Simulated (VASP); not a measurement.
Wanted: the native input for a VASP 6.6.1 run.

```yaml
Task: single point
Functional: r2SCAN
Potentials_or_basis: VASP PAW PBE potentials, release 64 (In_d, Bi_d, O)
Cutoff: 520 eV
k_mesh: 6 × 6 × 6
Occupations: gaussian, width 0.1 eV
Spin: no spin polarisation
Further_INCAR_settings: ALGO = Normal; EDIFF = 1e-06; NBANDS = 64
```

The structure of InBiO4 lies in POSCAR:

```
InBiO4
1.0
    5.0084230000      0.0000000000      0.0000000000
    0.0000000000      5.9785100000      0.0000000000
   -0.1622490000      0.0000000000      5.4790340000
In Bi O
2 2 8
Direct
    0.5000000000      0.6714620000      0.2500000000
    0.5000000000      0.3285380000      0.7500000000
    0.0000000000      0.8260920000      0.7500000000
    0.0000000000      0.1739080000      0.2500000000
    0.2661640000      0.6026620000      0.9195950000
    0.7338360000      0.6026620000      0.5804050000
    0.2292490000      0.9008780000      0.4306110000
    0.7707510000      0.9008780000      0.0693890000
    0.7338360000      0.3973380000      0.0804050000
    0.2661640000      0.3973380000      0.4195950000
    0.7707510000      0.0991220000      0.5693890000
    0.2292490000      0.0991220000      0.9306110000
```

The cell was built by a generator and needn't be a form met in nature.

These files were run (other wordings do the same):

INCAR

```
SYSTEM = InBiO4
PREC     = Accurate       ! precision mode
ENCUT    = 520            ! plane-wave cutoff, eV
EDIFF    = 1E-6           ! SCF threshold, eV
ISMEAR   = 0              ! smearing method
SIGMA    = 0.1            ! smearing width, eV
LREAL    = .False.        ! projectors in reciprocal space
LASPH    = .True.         ! aspherical terms in the spheres
NELM     = 150            ! most SCF steps
ALGO     = Normal         ! electronic algorithm
ISIF     = 2              ! what is computed and relaxed
LWAVE    = .False.        ! write WAVECAR
LCHARG   = .False.        ! write CHGCAR
METAGGA  = R2SCAN         ! meta-GGA
LMIXTAU  = .True.       
NBANDS   = 64             ! bands
KPAR     = 8
```

KPOINTS

```
regular mesh
0
Gamma
  6 6 6
  0 0 0
```

Potentials or basis: VASP PAW PBE potentials, release 64 (In_d, Bi_d, O).

The run is started by

```bash
$ cat potpaw_PBE.64/In_d/POTCAR potpaw_PBE.64/Bi_d/POTCAR potpaw_PBE.64/O/POTCAR > POTCAR
$ mpirun -np 8 vasp_std > vasp.out
```

It gave:

* Pressure: -6.0 GPa
* Largest force: 0.190 eV/Å
* Band gap on the k mesh: none (metal or under the smearing width)

Caveat: the PAW data sets were made with another functional, which shifts forces and pressure a little; spin-orbit coupling is left out, which moves the levels of the heavy elements.

Wall time 4.6 min on 8 MPI ranks on Intel(R) Xeon(R) 6975P-C (Granite Rapids), on a shared host, peak memory 0.79 GiB a rank.
